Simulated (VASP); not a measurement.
All values below come from PBE GGA with spin-orbit coupling, VASP's PBE PAW potentials (set 64) (plane waves; VASP).

VASP input:

### POSCAR
```
HfS2
3.648480
  0.5000000326  -0.8660254004   0.0000000000
  0.5000000326   0.8660254004   0.0000000000
  0.0000000000   0.0000000000   1.7971989026
Hf S
1 2
Direct
  0.0000000000   0.0000000000   0.0000000000
  0.3333330000   0.6666670000   0.2199338795
  0.6666670000   0.3333330000   0.7800661205
```

KPOINTS_OPT:
```
k-points along high-symmetry lines
5
Line-mode
Reciprocal
  0.000000   0.000000   0.000000 ! GAMMA
  0.500000   0.000000   0.000000 ! M

  0.500000   0.000000   0.000000 ! M
  0.333333   0.333333   0.000000 ! K

  0.333333   0.333333   0.000000 ! K
  0.000000   0.000000   0.000000 ! GAMMA

  0.000000   0.000000   0.000000 ! GAMMA
  0.000000   0.000000   0.500000 ! A

  0.000000   0.000000   0.500000 ! A
  0.500000   0.000000   0.500000 ! L

  0.500000   0.000000   0.500000 ! L
  0.333333   0.333333   0.500000 ! H

  0.333333   0.333333   0.500000 ! H
  0.000000   0.000000   0.500000 ! A

  0.500000   0.000000   0.500000 ! L
  0.500000   0.000000   0.000000 ! M

  0.333333   0.333333   0.500000 ! H
  0.333333   0.333333   0.000000 ! K
```

**INCAR**
```
SYSTEM=HfS2
PREC=Accurate; ENCUT=400; LREAL=.FALSE.
LASPH=.TRUE.
EDIFF=1E-6; NELM=100; ALGO=Normal
LMAXMIX=6
ISMEAR=0; SIGMA=0.05
GGA=PE; GGA_COMPAT=.FALSE.
MAGMOM=9*0; LSORBIT=.TRUE.
LWAVE=.FALSE.; LCHARG=.FALSE.
```

**KPOINTS**
```
Regular mesh
0
G
6 6 3
0 0 0
```

POTCAR, in this order: Hf_pv S (PBE.64 set). Program: vasp_ncl.

Output of the run:

OUTCAR:
```
 ion  position               nearest neighbor table
   1  0.000  0.000  0.000-   2 2.55   3 2.55   3 2.55   2 2.55   3 2.55   2 2.55
   2  0.333  0.667  0.220-   1 2.55   1 2.55   1 2.55
   3  0.667  0.333  0.780-   1 2.55   1 2.55   1 2.55
  LATTYP: Found a hexagonal cell.
 ALAT       =     3.6484800488
 C/A-ratio  =     1.7971988786
 Subroutine PRICEL returns:
 Original cell was already a primitive cell.
 Subroutine GETGRP returns: Found 12 space group operations
The static configuration has the point symmetry D_3d.
The dynamic configuration has the point symmetry D_3d.
The overall configuration has the point symmetry D_3d.
 Subroutine INISYM returns: Found 12 space group operations
 Subroutine IBZKPT returns following result:
 Found     17 irreducible k-points:

 Following reciprocal coordinates:
            Coordinates               Weight
  0.000000  0.000000  0.000000      1.000000
  0.166667 -0.000000  0.000000      6.000000
  0.333333 -0.000000  0.000000      6.000000
  0.500000  0.000000  0.000000      3.000000
  0.166667  0.166667  0.000000      6.000000
  0.333333  0.166667  0.000000     12.000000
  0.333333  0.333333  0.000000      2.000000
  0.000000  0.000000  0.333333      2.000000
  0.166667 -0.000000  0.333333      6.000000
 -0.000000  0.166667  0.333333      6.000000
  0.333333 -0.000000  0.333333      6.000000
 -0.000000  0.333333  0.333333      6.000000
  0.500000  0.000000  0.333333      6.000000
  0.166667  0.166667  0.333333     12.000000
  0.333333  0.166667  0.333333     12.000000
 -0.166667  0.500000  0.333333     12.000000
  0.333333  0.333333  0.333333      4.000000
   k-points           NKPTS =     17   k-points in BZ     NKDIM =     17   number of bands    NBANDS=     30
   number of dos      NEDOS =    301   number of ions     NIONS =      3
   total plane-waves  NPLWV =  27648
   dimension x,y,z NGX =    24 NGY =   24 NGZ =   48
   dimension x,y,z NGXF=    48 NGYF=   48 NGZF=   96
   ions per type =               1   2
   PREC   = accura    normal or accurate (medium, high low for compatibility)
   ISTART =      0    job   : 0-new  1-cont  2-samecut
   ICHARG =      2    charge: 1-file 2-atom 10-const
   ISPIN  =      1    spin polarized calculation?
   LNONCOLLINEAR =      T non collinear calculations
   LSORBIT =      T    spin-orbit coupling
   INIWAV =      1    electr: 0-lowe 1-rand  2-diag
   ENCUT  =  400.0 eV  29.40 Ry    5.42 a.u.   5.95  5.95 10.69*2*pi/ulx,y,z
   NELM   =    100;   NELMIN=  2; NELMDL= -5     # of ELM steps
   EDIFF  = 0.1E-05   stopping-criterion for ELM
   LREAL  =      F    real-space projection
   NLSPLINE    = F    spline interpolate recip. space projectors
   LMAXMIX     =    6 max onsite mixed and CHGCAR
   VOSKOWN=      0    Vosko Wilk Nusair interpolation
   EDIFFG = 0.1E-04   stopping-criterion for IOM
   NSW    =      0    number of steps for IOM
   NBLOCK =      1;   KBLOCK =      1    inner block; outer block
   IBRION =     -1    ionic relax: 0-MD 1-quasi-New 2-CG
   NFREE  =      0    steps in history (QN), initial steepest desc. (CG)
   ISIF   =      2    stress and relaxation
   ISYM   =      2    0-nonsym 1-usesym 2-fastsym
   TEIN   =    0.0    initial temperature
   TEBEG  =    0.0;   TEEND  =   0.0 temperature during run
   SMASS  =  -3.00    Nose mass-parameter (am)
   PSTRESS=    0.0 pullay stress
   NELECT =      22.0000    total number of electrons
   EFERMI =   0.00;   METHOD = LEGACY
   ISMEAR =     0;   SIGMA  =   0.05  broadening in eV -4-tet -1-fermi 0-gaus
   IALGO  =     38    algorithm
   LDIAG  =      T    sub-space diagonalisation (order eigenvalues)
   IMIX   =      4    mixing-type and parameters
     AMIX     =   0.40;   BMIX     =  1.00
     AMIX_MAG =   1.60;   BMIX_MAG =  1.00
...
```

File OSZICAR:
```
       N       E                     dE             d eps       ncg     rms          rms(c)
DAV:   1     0.100737042952E+03    0.10074E+03   -0.93894E+03  1100   0.105E+03
DAV:   2    -0.177939504598E+02   -0.11853E+03   -0.11446E+03  1314   0.257E+02
DAV:   3    -0.252913213273E+02   -0.74974E+01   -0.74285E+01  1272   0.576E+01
DAV:   4    -0.254626849804E+02   -0.17136E+00   -0.17104E+00  1352   0.977E+00
DAV:   5    -0.254666162940E+02   -0.39313E-02   -0.39303E-02  1306   0.141E+00    0.545E+01
DAV:   6    -0.236653401650E+02    0.18013E+01   -0.50847E+00  1116   0.123E+01    0.381E+01
DAV:   7    -0.235724636222E+02    0.92877E-01   -0.10083E+00  1342   0.679E+00    0.188E+01
DAV:   8    -0.236004157993E+02   -0.27952E-01   -0.13768E-01  1312   0.224E+00    0.335E+00
DAV:   9    -0.235702910125E+02    0.30125E-01   -0.10652E-01  1158   0.200E+00    0.927E-01
DAV:  10    -0.235703765952E+02   -0.85583E-04   -0.15414E-02  1336   0.780E-01    0.518E-01
DAV:  11    -0.235703745138E+02    0.20813E-05   -0.64373E-04  1242   0.158E-01    0.125E-01
DAV:  12    -0.235704033937E+02   -0.28880E-04   -0.45987E-05  1290   0.472E-02    0.727E-02
DAV:  13    -0.235704250334E+02   -0.21640E-04   -0.29494E-05  1270   0.368E-02    0.755E-02
DAV:  14    -0.235704257004E+02   -0.66700E-06   -0.11543E-05  1268   0.224E-02    0.139E-02
DAV:  15    -0.235704274096E+02   -0.17092E-05   -0.19351E-06  1076   0.107E-02    0.854E-03
DAV:  16    -0.235704276784E+02   -0.26888E-06   -0.26135E-07   758   0.411E-03
   1 F= -.23570428E+02 E0= -.23570428E+02  d E =-.221795E-11  mag=    -0.0000     0.0000    -0.0000
       N       E                     dE             ncg
       N       E                     dE             ncg
       N       E                     dE             ncg
```

**OUTCAR**
```
------------------------ aborting loop because EDIFF is reached ----------------------------------------
  FORCE on cell =-STRESS in cart. coord.  units (eV):
  Direction    XX          YY          ZZ          XY          YZ          ZX
  --------------------------------------------------------------------------------------
  Total       -0.0372870     -0.0372870      0.0167931     -0.0000000      0.0000000      0.0000000
  in kB       -0.7903240     -0.7903238      0.3559425     -0.0000000      0.0000000      0.0000000
  external PRESSURE =      -0.4082351 kB  Pullay stress =       0.0000000 kB
  volume of cell :       75.59
      direct lattice vectors                 reciprocal lattice vectors
     1.824240119 -3.159676353  0.000000000     0.274086725 -0.158244055  0.000000000
     1.824240119  3.159676353  0.000000000     0.274086725  0.158244055  0.000000000
     0.000000000  0.000000000  6.557044252     0.000000000  0.000000000  0.152507740
  FREE ENERGIE OF THE ION-ELECTRON SYSTEM (eV)
  ---------------------------------------------------
  free  energy   TOTEN  =       -23.5704276784 eV

  energy  without entropy=      -23.5704276784  energy(sigma->0) =      -23.57042768

 Ion:    1  E_soc:     -1.2841120

 Ion:    2  E_soc:     -0.0030350

 Ion:    3  E_soc:     -0.0030350
```
(Selected blocks of OUTCAR.)

Without a dispersion term in the relaxation, distances and binding between the weakly bound layers, chains or molecules are unreliable, and so is what depends on them.

The compound is HfS2 in the 1T layered structure. It was relaxed first, which changed the volume by +13 %.
